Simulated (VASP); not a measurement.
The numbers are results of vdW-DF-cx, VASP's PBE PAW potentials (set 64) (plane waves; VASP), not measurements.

VASP ran on this input.

### POSCAR
```
Re
1
    1.3782303699    -2.3871649112    -0.0000000000
    1.3782303699     2.3871649112     0.0000000000
    0.0000000000     0.0000000000     4.4593491483
Re
2
Direct
  0.3333330000   0.6666670000   0.2500000000
  0.6666670000   0.3333330000   0.7500000000
```

### INCAR
```
! general
SYSTEM    =  Re
PREC      =  Accurate
ENCUT     =  520
LREAL     =  .FALSE.
LASPH     =  .TRUE.
ICHARG    =  11

! electronic loop
EDIFF     =  1E-7
NELM      =  100
ALGO      =  Normal
LMAXMIX   =  6

! smearing
ISMEAR    =  0
SIGMA     =  0.05

! functional
GGA       =  CX
LUSE_VDW  =  .TRUE.
AGGAC     =  0.0

! output
LWAVE     =  .FALSE.
LCHARG    =  .FALSE.
LORBIT    =  11
```

**KPOINTS**
```
k-points along high-symmetry lines
10
Line-mode
Reciprocal
  0.000000   0.000000   0.000000 ! GAMMA
  0.000000   0.500000   0.000000 ! M

  0.000000   0.500000   0.000000 ! M
 -0.333333   0.666667   0.000000 ! K

 -0.333333   0.666667   0.000000 ! K
  0.000000   0.000000   0.000000 ! GAMMA

  0.000000   0.000000   0.000000 ! GAMMA
  0.000000   0.000000   0.500000 ! A

  0.000000   0.000000   0.500000 ! A
  0.000000   0.500000   0.500000 ! L

  0.000000   0.500000   0.500000 ! L
 -0.333333   0.666667   0.500000 ! H

 -0.333333   0.666667   0.500000 ! H
  0.000000   0.000000   0.500000 ! A

  0.000000   0.500000   0.500000 ! L
  0.000000   0.500000   0.000000 ! M

 -0.333333   0.666667   0.500000 ! H
 -0.333333   0.666667   0.000000 ! K
```

POTCAR, in this order: Re (PBE.64 set). Program: vasp_std. Read from the step before: CHGCAR.

Output

**OSZICAR**
```
       N       E                     dE             d eps       ncg     rms          rms(c)
DAV:   1     0.327133172415E+02    0.32713E+02   -0.69810E+03  3634   0.156E+03
DAV:   2    -0.146797387177E+02   -0.47393E+02   -0.40708E+02  3168   0.322E+02
DAV:   3    -0.205367495726E+02   -0.58570E+01   -0.47855E+01  3474   0.221E+02
DAV:   4    -0.209230453459E+02   -0.38630E+00   -0.31624E+00  3504   0.256E+01
DAV:   5    -0.209423903979E+02   -0.19345E-01   -0.18281E-01  3535   0.461E+00
DAV:   6    -0.209435205505E+02   -0.11302E-02   -0.98401E-03  3353   0.688E-01
DAV:   7    -0.209435941100E+02   -0.73560E-04   -0.73068E-04  3500   0.155E-01
DAV:   8    -0.209435969811E+02   -0.28711E-05   -0.28697E-05  3222   0.260E-02
DAV:   9    -0.209435972026E+02   -0.22153E-06   -0.22181E-06  3144   0.641E-03
DAV:  10    -0.209435972314E+02   -0.28818E-07   -0.28372E-07  2713   0.213E-03
   1 F= -.20943597E+02 E0= -.20941550E+02  d E =-.409420E-02
```

**OUTCAR**
```
 val. band max:        7.8080966435   @ k =  -0.2963   0.5926   0.5000

 cond. band min:       7.8541098956   @ k =  -0.1481   0.2963   0.0000



 k-point     1 :       0.0000    0.0000    0.0000
  band No.  band energies     occupation
      1      -2.0874      2.00000
      2       1.1531      2.00000
      3       6.1841      2.00000
      4       6.2087      2.00000
      5       6.2087      2.00000
      6       7.0426      2.00000
      7       7.0426      2.00000
      8       7.9937      0.00001
      9       7.9938      0.00001
     10       8.4368      0.00000
     11      11.1681      0.00000

 k-point     2 :       0.0000    0.0556    0.0000
  band No.  band energies     occupation
      1      -1.9598      2.00000
      2       1.2739      2.00000
      3       5.8336      2.00000
      4       6.3255      2.00000
      5       6.5170      2.00000
      6       6.9502      2.00000
      7       7.1531      2.00000
      8       7.7364      1.99501
      9       7.8940      0.09903
     10       8.1070      0.00000
     11      11.2498      0.00000

 k-point     3 :       0.0000    0.1111    0.0000
  band No.  band energies     occupation
      1      -1.5880      2.00000
      2       1.6137      2.00000
      3       5.4091      2.00000
      4       6.6435      2.00000
      5       6.6717      2.00000
      6       6.8165      2.00000
      7       6.9269      2.00000
      8       7.4796      2.00000
      9       7.6320      2.00000
     10       7.8567      0.55244
     11      11.4041      0.00000

 k-point     4 :       0.0000    0.1667    0.0000
  band No.  band energies     occupation
      1      -1.0064      2.00000
      2       2.0866      2.00000
      3       4.9947      2.00000
      4       5.8009      2.00000
      5       6.3263      2.00000
      6       7.2347      2.00000
      7       7.2825      2.00000
      8       7.3789      2.00000
      9       7.5908      2.00000
     10       8.0071      0.00000
...
```

The density is held fixed in this step, so its total energy and stress have no physical meaning. Unless said otherwise, spin-orbit coupling is left out, though it shifts the bands of the heavy elements here.

Re is a metal: the band maximum and minimum that the log prints are only the levels nearest the Fermi level on this path, not the edges of a gap.

The crystal is Re in the hcp structure. It was relaxed first.
